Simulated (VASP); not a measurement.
VASP runs on ZrIn (space group P4/mmm) share one base input (PBEsol GGA, plane waves, VASP's PBE PAW potentials (set 64)) and change the settings named in each case.

POSCAR:
```
ZrIn
1
    3.1525840000     0.0000000000     0.0000000000
    0.0000000000     3.1525840000     0.0000000000
    0.0000000000     0.0000000000     4.4710260000
Zr In
1 1
Direct
  0.0000000000   0.0000000000   0.0000000000
  0.5000000000   0.5000000000   0.5000000000
```

### INCAR
```
LCHARG  =  F
LWAVE  =  F
ENCUT  =  300
SIGMA  =  0.136   # width (eV)
ISMEAR  =  -1
LASPH  =  T   # aspherical one-centre terms
PREC  =  Accurate
GGA  =  PS   # PBEsol
ALGO  =  Normal
LMAXMIX  =  4   # l cut-off of mixed one-centre charges
SYSTEM  =  ZrIn
EDIFF  =  1E-6   # SCF stop (eV)
ISIF  =  2
NELM  =  100
LREAL  =  F
```

KPOINTS:
```
Automatic
0
Gamma
14 14 10
0 0 0
```

POTCAR, in this order: Zr_sv In_d (PBE.64 set). Program: vasp_std.

| change | E(σ→0) (eV/atom) | pressure (GPa) | −TS (eV) |
|---|---|---|---|
| base run | -6.4108 | -4.55 | -0.0859 |
| GGA removed, POTCAR Zr_sv In_d (LDA.64 set) | -6.6467 | (withheld) | (withheld) |
| GGA_COMPAT = .FALSE., LNONCOLLINEAR = .TRUE., LSORBIT = .TRUE., MAGMOM = 0.0 0.0 0.0 0.0 0.0 0.0, program vasp_ncl | -6.4663 | (withheld) | (withheld) |
| KPOINTS 5×5×4 Γ-centred mesh | -6.3716 | -4.43 | -0.0997 |

Q: What belongs in the gaps?

A: 
- GGA_COMPAT = .FALSE., LNONCOLLINEAR = .TRUE., LSORBIT = .TRUE., MAGMOM = 0.0 0.0 0.0 0.0 0.0 0.0, program vasp_ncl, pressure (GPa): -4.61
- GGA_COMPAT = .FALSE., LNONCOLLINEAR = .TRUE., LSORBIT = .TRUE., MAGMOM = 0.0 0.0 0.0 0.0 0.0 0.0, program vasp_ncl, −TS (eV): -0.0861
- GGA removed, POTCAR Zr_sv In_d (LDA.64 set), pressure (GPa): -7.23
- GGA removed, POTCAR Zr_sv In_d (LDA.64 set), −TS (eV): -0.0869

Energies of different potentials or functionals have different zeros.  Unless said otherwise, spin-orbit coupling is left out, though it shifts the bands of the heavy elements here. At 300 eV the pressure can carry a Pulay error.

Left out are runs that ran out of time, are held back, or changed the cell or the kind of run, fixed moments of cells without a moment, rows past the twelfth, gaps on odd meshes, pressures of charged cells and columns that move by less than the noise.

The structure comes from a computed database's ZrIn entry (P4/mmm); how it stands against other phases isn't given here. The cell was not relaxed at this level, its lattice was scaled by up to 2.5 %.
